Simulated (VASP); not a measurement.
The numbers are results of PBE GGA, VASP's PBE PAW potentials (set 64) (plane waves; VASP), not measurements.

A VASP calculation is set up with these files.

**POSCAR**
```
NaF
1
    0.0000000000     2.2673790000     2.2673790000
    2.2673790000     0.0000000000     2.2673790000
    2.2673790000     2.2673790000     0.0000000000
Na F
1 1
Direct
  0.0000000000   0.0000000000   0.0000000000
  0.5000000000   0.5000000000   0.5000000000
```

File KPOINTS:
```
Automatic mesh
0
Gamma
3 3 3
0 0 0
```

**INCAR**
```
SYSTEM = NaF
PREC = Accurate
ENCUT = 400
EDIFF = 1E-6
NELM = 100
ALGO = Normal
LREAL = .FALSE.
LASPH = .TRUE.
ISMEAR = 0
SIGMA = 0.01
GGA = PE
LWAVE = .FALSE.
LCHARG = .FALSE.
ISIF = 2
```

POTCAR, in this order: Na_pv F (PBE.64 set). Program: vasp_std.

At this cut-off the stress carries a Pulay error, which pulls relaxed volumes low. Gaps are read on the run's mesh, which can miss a band edge.

Estimate the energy per atom (σ→0) and band gap (on the k-mesh).

```json
{
 "energy per atom (σ→0)": "-4.275 eV/atom",
 "band gap (on the k-mesh)": "6.67 eV"
}
```

File OSZICAR:
```
...
DAV:   6    -0.856194715091E+01    0.84269E+00   -0.34451E+00   105   0.184E+01    0.182E+00
DAV:   7    -0.855007172900E+01    0.11875E-01   -0.26314E-02    97   0.263E+00    0.107E+00
DAV:   8    -0.854926952893E+01    0.80220E-03   -0.24109E-02    88   0.375E+00    0.938E-02
DAV:   9    -0.854999620562E+01   -0.72668E-03   -0.26873E-03   100   0.557E-01    0.425E-02
DAV:  10    -0.854998049840E+01    0.15707E-04   -0.17953E-04    97   0.212E-01    0.778E-03
DAV:  11    -0.854998163708E+01   -0.11387E-05   -0.66323E-06    94   0.400E-02    0.330E-03
DAV:  12    -0.854998198801E+01   -0.35093E-06   -0.75365E-07    85   0.116E-02
   1 F= -.85499820E+01 E0= -.85499820E+01  d E =-.129989E-26
```

The structure comes from a computed database's NaF entry; how it stands against other phases isn't given here. The cell was not relaxed at this level: its cubic edge of 4.53 Å is shorter than PBE's equilibrium value for rock-salt NaF, so the crystal is compressed. The k-mesh is coarse (spacing up to 0.80 per Å, 2π included), so the numbers may not be converged in it. The run is one of a series of settings (KPOINTS 3×3×3 Γ-centred mesh against the base run), some of them coarse on purpose.
